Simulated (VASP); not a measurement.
```yaml
crystal:
  lattice:
    - [0.00000, 3.32622, 3.32622]
    - [3.32622, 0.00000, 3.32622]
    - [3.32622, 3.32622, 0.00000]
  atoms:
    - { symbol: Sn, position: [0.00000, 0.00000, 0.00000] }
    - { symbol: Sn, position: [0.25000, 0.25000, 0.25000] }
```

Method: PBE GGA, VASP's PBE PAW potentials (set 64) (plane waves; VASP 6.6.1). Run with 400 eV cut-off, 9×9×9 Γ-centred mesh, first-order Methfessel-Paxton smearing of 0.10 eV, potentials Sn_d.

Unless said otherwise, spin-orbit coupling is left out, though it shifts the bands of the heavy elements here.

Question: What does the run give for the energy per atom (σ→0), band gap (on the k-mesh) with the smallest direct gap where there is one?

Answer: 
```json
{
 "band gap (on the k-mesh)": "none (metal, semimetal or under 0.01 eV)",
 "energy per atom (σ→0)": "-3.844 eV/atom"
}
```

The absolute energy has meaning only against runs of the same code, potentials and settings.

The compound is Sn in the diamond structure, grey tin, stable below 13 °C. It was relaxed first, which changed the volume by +8 %. The start is the result of an earlier pass.
